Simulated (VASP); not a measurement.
Write the native input for VASP 6.6.1 that does the following.

| Quantity | Value |
| --- | --- |
| Task | single point |
| Functional | PBEsol |
| Potentials or basis | VASP PAW PBE potentials, release 64 (Th, Br) |
| Cutoff | 520 eV |
| k mesh | 8 × 8 × 8 |
| Occupations | gaussian, width 0.05 eV |
| Spin | no spin polarisation |
| Dipole correction | no |
| Further INCAR settings | ALGO = Normal; EDIFF = 1e-06; NBANDS = 24 |

The structure of ThBr3 lies in POSCAR:

```
ThBr3
1.0
    0.0000000000      3.6277833749      3.6277833749
    3.6277833749      0.0000000000      3.6277833749
    3.6277833749      3.6277833749      0.0000000000
Th Br
1 3
Direct
    0.0000000000      0.0000000000      0.0000000000
    0.5000000000      0.5000000000      0.5000000000
    0.2500000000      0.2500000000      0.2500000000
    0.7500000000      0.7500000000      0.7500000000
```

The cell comes from a database or a generator and needn't be the stable form of this composition.

The input as run:

INCAR

```
ALGO = Normal
EDIFF = 1E-6
ENCUT = 520
GGA = PS
ISIF = 2
ISMEAR = 0
LASPH = True
LCHARG = False
LREAL = False
LWAVE = False
NBANDS = 24
NELM = 100
PREC = Accurate
SIGMA = 0.05
```

KPOINTS

```
k-points
0
Gamma
  8 8 8
```

Potentials or basis: VASP PAW PBE potentials, release 64 (Th, Br).

Launch:

```bash
$ cat potpaw_PBE.64/Th/POTCAR potpaw_PBE.64/Br/POTCAR > POTCAR
$ mpirun -np 1 vasp_std > vasp.out
```

Results of the run:

The pressure is -0.1 GPa and the band gap on the k mesh is none (metal or under the smearing width).

Caveat: the PAW data sets were made with another functional, which shifts forces and pressure a little; spin-orbit coupling is left out, which moves the levels of the heavy elements; an odd number of electrons without spin polarisation forces a metal; a magnetic or distorted state may lie lower.

It took 41 s on 1 thread of Intel(R) Xeon(R) 6975P-C (Granite Rapids) (shared host), peak memory 0.28 GiB.
